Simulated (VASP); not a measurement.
Calculation: PBEsol GGA, VASP's PBE PAW potentials (set 64) (plane waves; VASP).

The input files of a VASP run:

File KPOINTS:
```
Automatic mesh
0
Gamma
5 5 5
0 0 0
```

### POSCAR
```
ZrSi
1
    1.8851240000    -4.9721080000     0.0000000000
    1.8851240000     4.9721080000     0.0000000000
    0.0000000000     0.0000000000     3.7557130000
Zr Si
2 2
Direct
  0.6451500000   0.3548500000   0.2500000000
  0.3548500000   0.6451500000   0.7500000000
  0.9218500000   0.0781500000   0.2500000000
  0.0781500000   0.9218500000   0.7500000000
```

**INCAR**
```
! general
SYSTEM   =  ZrSi
PREC     =  Accurate
ENCUT    =  300   ! plane-wave cut-off (eV)
LREAL    =  .FALSE.   ! projection in real space or not
LASPH    =  .TRUE.

! electronic loop
EDIFF    =  1E-6   ! SCF stop (eV)
NELM     =  100   ! most electronic steps
ALGO     =  Normal
LMAXMIX  =  4

! smearing
ISMEAR   =  0   ! Gaussian
SIGMA    =  0.272   ! width (eV)

! functional
GGA      =  PS

! ions
ISIF     =  2   ! forces and stress, cell fixed

! output
LWAVE    =  .FALSE.
LCHARG   =  .FALSE.
```

POTCAR, in this order: Zr_sv Si (PBE.64 set). Program: vasp_std.

The run wrote:

### OSZICAR
```
       N       E                     dE             d eps       ncg     rms          rms(c)
DAV:   1     0.161911589882E+03    0.16191E+03   -0.12288E+04  1112   0.102E+03
DAV:   2    -0.203975446068E+02   -0.18231E+03   -0.17635E+03  1304   0.306E+02
DAV:   3    -0.350923868889E+02   -0.14695E+02   -0.14437E+02  1904   0.614E+01
DAV:   4    -0.356196896677E+02   -0.52730E+00   -0.52469E+00  1416   0.121E+01
DAV:   5    -0.356350009163E+02   -0.15311E-01   -0.15308E-01  1588   0.177E+00    0.219E+01
DAV:   6    -0.338811574871E+02    0.17538E+01   -0.58880E+00  1248   0.138E+01    0.871E+00
DAV:   7    -0.337806286562E+02    0.10053E+00   -0.94137E-01  1712   0.523E+00    0.250E+00
DAV:   8    -0.337667512951E+02    0.13877E-01   -0.59601E-02  1484   0.153E+00    0.719E-01
DAV:   9    -0.337657756951E+02    0.97560E-03   -0.31366E-03  1588   0.447E-01    0.170E-01
DAV:  10    -0.337657803467E+02   -0.46516E-05   -0.38844E-04  1612   0.160E-01    0.431E-02
DAV:  11    -0.337657774332E+02    0.29135E-05   -0.74952E-05  1300   0.482E-02    0.185E-02
DAV:  12    -0.337657736901E+02    0.37431E-05   -0.95111E-06  1292   0.254E-02    0.512E-03
DAV:  13    -0.337657737096E+02   -0.19542E-07   -0.96873E-07   892   0.637E-03
   1 F= -.33765774E+02 E0= -.33745747E+02  d E =-.400537E-01
```

**OUTCAR**
```
------------------------ aborting loop because EDIFF is reached ----------------------------------------
  FORCE on cell =-STRESS in cart. coord.  units (eV):
  Direction    XX          YY          ZZ          XY          YZ          ZX
  --------------------------------------------------------------------------------------
  Total       -1.4869779     -1.4357956     -1.1896018      0.0000000      0.0000000      0.0000000
  in kB      -33.8385871    -32.6738514    -27.0713137      0.0000000      0.0000000      0.0000000
  external PRESSURE =     -31.1945841 kB  Pullay stress =       0.0000000 kB
  volume of cell :       70.40
      direct lattice vectors                 reciprocal lattice vectors
     1.885124000 -4.972108000  0.000000000     0.265234542 -0.100560969  0.000000000
     1.885124000  4.972108000  0.000000000     0.265234542  0.100560969  0.000000000
     0.000000000  0.000000000  3.755713000     0.000000000  0.000000000  0.266261027
  FREE ENERGIE OF THE ION-ELECTRON SYSTEM (eV)
  ---------------------------------------------------
  free  energy   TOTEN  =       -33.7657737096 eV

  energy  without entropy=      -33.7257200121  energy(sigma->0) =      -33.74574686
```
(Selected blocks of OUTCAR.)

At this cut-off the stress carries a Pulay error, which pulls relaxed volumes low.

The structure comes from a computed database's ZrSi entry (Cmcm); how it stands against other phases isn't given here. The cell was not relaxed at this level. The k-mesh is coarse (spacing up to 0.36 per Å, 2π included), so the numbers may not be converged in it. The run is one of a series of settings (KPOINTS 5×5×5 Γ-centred mesh against the base run), some of them coarse on purpose.
